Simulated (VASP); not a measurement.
These are HSE06 screened hybrid, VASP's PBE PAW potentials (set 64) (plane waves; VASP) values and carry that method's errors.

VASP ran on this input.

**INCAR**
```
! general
SYSTEM  =Ga32As31Te
PREC    =Normal
ENCUT   =400
LREAL   =Auto
LASPH   =.True.
ISYM    =0
NELECT  =255.0

! electronic loop
EDIFF   =1E-5
NELM    =50
NELMIN  =4
ALGO    =Normal
LMAXMIX =4

! smearing
ISMEAR  =0
SIGMA   =0.05

! functional
GGA     =PE
LHFCALC =.True.
AEXX    =0.25
HFSCREEN=0.2
PRECFOCK=Fast

! spin
ISPIN   =2
MAGMOM  =64*0.0156
NUPDOWN =1

! ions
ISIF    =0

! output
LWAVE   =.False.
LCHARG  =.False.
LORBIT  =10
```

**POSCAR**
```
Ga32As31Te
1
   11.5222104216     0.0000000000     0.0000000000
    0.0000000000    11.5222104216     0.0000000000
    0.0000000000     0.0000000000    11.5222104216
Ga As Te
32 31 1
Direct
  0.4995128693   0.9988070905   0.9991561911
  0.7498166538   0.2499866109   0.9987802834
  0.7499277183   0.9985725967   0.2500430281
  0.0000013782   0.9999835359   0.0000068088
  0.2490080807   0.2495562664   0.9991504947
  0.4999498625   0.4996741202   0.9988570052
  0.7504990242   0.7511796125   0.9989236708
  0.2485275170   0.9984618121   0.2493590159
  0.4889123845   0.2385670083   0.2402463500
  0.7610490938   0.5110392406   0.2390643565
  0.5000759599   0.9982049091   0.5003332864
  0.7617042338   0.2385996786   0.5119195710
  0.7505512731   0.9984516334   0.7515967157
  0.0011753857   0.5005087182   0.9990038486
  0.2499855769   0.7499864865   0.0000327773
  0.0014465397   0.2500151156   0.2501400738
  0.2487119241   0.4998457917   0.2500440737
  0.5000502066   0.7512989545   0.2502987140
  0.0012757350   0.9985231567   0.5005238882
  0.2480860561   0.2498832689   0.5001545866
  0.4882457565   0.5110991953   0.5123766113
  0.7499114654   0.7513851972   0.4999624924
  0.2499917869   0.9999373388   0.7500944122
  0.5000534567   0.2497476522   0.7518975286
  0.7499828790   0.5000191800   0.7518097822
  0.0012841409   0.7512091738   0.2495324718
  0.0015636418   0.5000154777   0.4999871483
  0.2487492554   0.7512209257   0.5004569217
  0.0015012553   0.2493870409   0.7517881097
  0.2483813499   0.5006504990   0.7517034059
  0.4994203032   0.7514022421   0.7517631883
  0.0000204870   0.7500606300   0.7500100053
  0.6258846065   0.1229458890   0.1231894220
  0.8771922734   0.3739119640   0.1228568592
  0.8773616587   0.1226133025   0.3740553032
  0.1249794145   0.1248325539   0.1248083605
  0.3731880651   0.3756741437   0.1233788141
  0.6239377718   0.6271404545   0.1228461186
  0.8752232961   0.8750225494   0.1248563542
  0.3722833440   0.1221798789   0.3765482815
  0.8772840227   0.6272311386   0.3760549853
  0.6240201972   0.1224769128   0.6275806648
  0.8777172608   0.3761702650   0.6277723151
  0.8751187085   0.1248087154   0.8751622727
  0.1251278650   0.6251634443   0.1248798927
  0.3748353427   0.8748423127   0.1249021634
  0.1250157230   0.3750301485   0.3749636673
  0.3728118051   0.6270254253   0.3742181084
  0.6250172327   0.8750187510   0.3750222713
  0.1248612879   0.1247129390   0.6253557237
  0.3721265432   0.3735821224   0.6280147432
  0.6260043939   0.6274453512   0.6276628259
  0.8751533989   0.8749163942   0.6252112412
  0.3747637894   0.1247025861   0.8752205739
  0.6249855503   0.3749610769   0.8751211098
  0.8752681154   0.6252588817   0.8750965886
  0.1249792258   0.8749088095   0.3749830426
  0.1249902730   0.6252572855   0.6252065887
  0.3747958189   0.8748711526   0.6253484459
  0.1250368132   0.3749728539   0.8754576323
  0.3748232530   0.6250909212   0.8752554886
  0.6250034022   0.8750534924   0.8753348342
  0.1250105058   0.8749981878   0.8750206831
  0.6250407898   0.3750489357   0.3758798069
```

File KPOINTS:
```
Automatic mesh
0
Gamma
1 1 1
0 0 0
```

POTCAR, in this order: Ga As Te (PBE.64 set). Program: vasp_gam. Read from the step before: WAVECAR.

The resulting files:

**OUTCAR**
```
 ion  position               nearest neighbor table
   1  0.500  0.999  0.999-  62 2.48  46 2.49  33 2.49  54 2.49
   2  0.750  0.250  0.999-  55 2.48  44 2.49  33 2.50  34 2.50
   3  0.750  0.999  0.250-  49 2.48  39 2.49  33 2.50  35 2.50
   4  0.000  1.000  0.000-  44 2.49  39 2.49  36 2.49  63 2.49
   5  0.249  0.250  0.999-  60 2.48  36 2.49  37 2.49  54 2.49
   6  0.500  0.500  0.999-  55 2.48  61 2.49  37 2.50  38 2.50
   7  0.750  0.751  0.999-  62 2.48  39 2.49  56 2.49  38 2.49
   8  0.249  0.998  0.249-  57 2.48  46 2.49  36 2.49  40 2.49
   9  0.489  0.239  0.240-  40 2.46  33 2.47  37 2.47  64 2.72
  10  0.761  0.511  0.239-  41 2.47  38 2.47  34 2.47  64 2.72
  11  0.500  0.998  0.500-  49 2.48  59 2.49  42 2.50  40 2.50
  12  0.762  0.239  0.512-  43 2.47  42 2.47  35 2.47  64 2.72
  13  0.751  0.998  0.752-  62 2.48  44 2.49  53 2.49  42 2.49
  14  0.001  0.501  0.999-  60 2.48  34 2.49  45 2.49  56 2.49
  15  0.250  0.750  0.000-  61 2.49  45 2.49  46 2.49  63 2.49
  16  0.001  0.250  0.250-  47 2.48  36 2.49  35 2.50  34 2.50
  17  0.249  0.500  0.250-  47 2.48  45 2.49  37 2.50  48 2.50
  18  0.500  0.751  0.250-  49 2.48  46 2.49  48 2.50  38 2.50
  19  0.001  0.999  0.501-  57 2.48  53 2.49  35 2.49  50 2.49
  20  0.248  0.250  0.500-  47 2.48  50 2.49  40 2.50  51 2.50
  21  0.488  0.511  0.512-  51 2.46  52 2.47  48 2.47  64 2.72
  22  0.750  0.751  0.500-  49 2.48  53 2.49  41 2.50  52 2.50
  23  0.250  1.000  0.750-  59 2.49  50 2.49  54 2.49  63 2.49
  24  0.500  0.250  0.752-  55 2.48  54 2.49  42 2.50  51 2.50
  25  0.750  0.500  0.752-  55 2.48  56 2.49  52 2.50  43 2.50
  26  0.001  0.751  0.250-  57 2.48  41 2.49  45 2.49  39 2.49
  27  0.002  0.500  0.500-  47 2.48  58 2.49  41 2.50  43 2.50
  28  0.249  0.751  0.500-  57 2.48  58 2.49  48 2.49  59 2.49
  29  0.002  0.249  0.752-  60 2.48  44 2.49  50 2.49  43 2.49
  30  0.248  0.501  0.752-  60 2.48  61 2.49  58 2.49  51 2.49
  31  0.499  0.751  0.752-  62 2.48  61 2.49  59 2.49  52 2.49
  32  0.000  0.750  0.750-  53 2.49  58 2.49  56 2.49  63 2.49
  33  0.626  0.123  0.123-   9 2.47   1 2.49   3 2.50   2 2.50
  34  0.877  0.374  0.123-  10 2.47  14 2.49   2 2.50  16 2.50
  35  0.877  0.123  0.374-  12 2.47  19 2.49  16 2.50   3 2.50
  36  0.125  0.125  0.125-  16 2.49   5 2.49   8 2.49   4 2.49
  37  0.373  0.376  0.123-   9 2.47   5 2.49   6 2.50  17 2.50
  38  0.624  0.627  0.123-  10 2.47   7 2.49   6 2.50  18 2.50
  39  0.875  0.875  0.125-   3 2.49   7 2.49  26 2.49   4 2.49
...
```

### OSZICAR
```
       N       E                     dE             d eps       ncg     rms          rms(c)
DAV:   1    -0.315143908109E+03   -0.31514E+03   -0.22905E+01   648   0.126E+01    0.161E+01
DAV:   2    -0.315286992209E+03   -0.14308E+00   -0.65453E-01   738   0.149E+00    0.112E+01
DAV:   3    -0.315239323404E+03    0.47669E-01   -0.33137E-02   774   0.325E-01    0.672E+00
DAV:   4    -0.315227199238E+03    0.12124E-01   -0.15819E-02   747   0.212E-01    0.393E+00
DAV:   5    -0.315232171913E+03   -0.49727E-02   -0.88407E-03   711   0.159E-01    0.228E+00
DAV:   6    -0.315235119291E+03   -0.29474E-02   -0.55680E-03   720   0.128E-01    0.131E+00
DAV:   7    -0.315234149998E+03    0.96929E-03   -0.16200E-03   720   0.712E-02    0.744E-01
DAV:   8    -0.315233749032E+03    0.40097E-03   -0.39724E-04   720   0.367E-02    0.424E-01
DAV:   9    -0.315233635720E+03    0.11331E-03   -0.11267E-04   720   0.202E-02    0.243E-01
DAV:  10    -0.315233608987E+03    0.26733E-04   -0.28717E-05   477   0.109E-02    0.141E-01
DAV:  11    -0.315233606168E+03    0.28183E-05   -0.13581E-05   369   0.753E-03
   1 F= -.31523361E+03 E0= -.31523320E+03  d E =-.814618E-03  mag=     1.0000
```

**OUTCAR**
```
------------------------ aborting loop because EDIFF is reached ----------------------------------------
  volume of cell :     1529.70
      direct lattice vectors                 reciprocal lattice vectors
    11.522210422  0.000000000  0.000000000     0.086788903  0.000000000  0.000000000
     0.000000000 11.522210422  0.000000000     0.000000000  0.086788903  0.000000000
     0.000000000  0.000000000 11.522210422     0.000000000  0.000000000  0.086788903
  FREE ENERGIE OF THE ION-ELECTRON SYSTEM (eV)
  ---------------------------------------------------
  free  energy   TOTEN  =      -315.2336061684 eV

  energy  without entropy=     -315.2327915508  energy(sigma->0) =     -315.23319886

  exchange ACFDT corr.  =         0.00000000  see jH, gK, PRB 81, 115126

 total charge

# of ion       s       p       d       tot
------------------------------------------
    1        1.081   1.184   0.136   2.401
    2        1.080   1.175   0.135   2.390
    3        1.080   1.176   0.135   2.390
    4        1.080   1.177   0.135   2.391
    5        1.081   1.184   0.136   2.401
    6        1.080   1.175   0.135   2.389
    7        1.081   1.184   0.136   2.401
    8        1.081   1.185   0.136   2.402
    9        1.095   1.156   0.133   2.385
   10        1.096   1.155   0.133   2.384
   11        1.080   1.176   0.135   2.391
   12        1.095   1.156   0.133   2.383
   13        1.081   1.185   0.136   2.402
   14        1.081   1.184   0.136   2.401
   15        1.080   1.177   0.135   2.392
   16        1.080   1.176   0.135   2.390
   17        1.080   1.176   0.135   2.390
   18        1.080   1.175   0.135   2.389
   19        1.081   1.185   0.136   2.402
   20        1.080   1.176   0.135   2.391
   21        1.095   1.155   0.133   2.383
   22        1.080   1.175   0.135   2.389
   23        1.080   1.177   0.135   2.391
   24        1.080   1.176   0.135   2.390
   25        1.080   1.176   0.135   2.390
   26        1.081   1.184   0.136   2.401
   27        1.080   1.176   0.135   2.390
   28        1.081   1.185   0.136   2.401
   29        1.081   1.185   0.136   2.402
   30        1.081   1.185   0.136   2.402
   31        1.081   1.185   0.136   2.402
   32        1.080   1.177   0.135   2.392
   33        1.210   1.615   0.026   2.851
   34        1.210   1.615   0.026   2.851
   35        1.210   1.615   0.026   2.851
   36        1.209   1.614   0.025   2.849
   37        1.210   1.615   0.026   2.851
   38        1.210   1.615   0.026   2.851
   39        1.209   1.614   0.025   2.848
   40        1.210   1.614   0.026   2.850
   41        1.210   1.615   0.026   2.850
   42        1.210   1.614   0.026   2.850
   43        1.210   1.614   0.026   2.850
   44        1.209   1.614   0.025   2.849
   45        1.209   1.614   0.025   2.849
   46        1.209   1.614   0.025   2.849
   47        1.209   1.618   0.026   2.853
   48        1.210   1.615   0.026   2.850
   49        1.209   1.618   0.026   2.853
   50        1.209   1.614   0.026   2.849
   51        1.210   1.614   0.026   2.850
   52        1.210   1.614   0.026   2.850
   53        1.209   1.614   0.025   2.849
   54        1.209   1.614   0.026   2.849
   55        1.209   1.618   0.026   2.853
   56        1.209   1.614   0.025   2.849
   57        1.209   1.622   0.026   2.857
   58        1.209   1.614   0.026   2.849
   59        1.209   1.614   0.026   2.849
   60        1.209   1.621   0.026   2.856
   61        1.209   1.614   0.025   2.849
   62        1.209   1.621   0.026   2.857
   63        1.209   1.611   0.025   2.845
   64        1.308   2.217   0.026   3.551
--------------------------------------------------
tot         73.426  89.941   5.143 168.510

 magnetization (x)

# of ion       s       p       d       tot
------------------------------------------
    1       -0.001   0.003   0.003   0.004
    2       -0.001   0.003   0.003   0.005
    3       -0.001   0.003   0.003   0.004
    4       -0.001   0.003   0.003   0.004
    5       -0.001   0.003   0.003   0.004
    6       -0.001   0.003   0.003   0.005
    7       -0.001   0.003   0.003   0.004
    8       -0.001   0.003   0.003   0.004
    9       -0.001   0.004   0.002   0.005
   10       -0.001   0.004   0.002   0.005
   11       -0.001   0.002   0.003   0.004
   12       -0.001  -0.000   0.002   0.001
   13       -0.001   0.002   0.003   0.003
   14       -0.001   0.003   0.003   0.004
   15       -0.001   0.003   0.003   0.004
   16       -0.001   0.002   0.003   0.004
   17       -0.001   0.003   0.003   0.004
   18       -0.001   0.003   0.003   0.004
   19       -0.001   0.002   0.003   0.003
   20       -0.001   0.003   0.003   0.004
   21       -0.001   0.000   0.002   0.002
...
```
(Selected blocks of OUTCAR.)

The cell is charged, with a uniform compensating background. The supercell is sampled at Γ alone, which is coarse: total energies, pressure and levels can be off, energies of defects by several tenths of an eV.

The cell is a supercell with a defect, built from GaAs (zinc blende): Te_As, charge +2. Te on an As site is a single donor, so the second electron is taken from the valence band: the unpaired spin is spread over the As atoms, and this is not a localised +2 state of the defect. The cell's shape comes from a PBE relaxation.
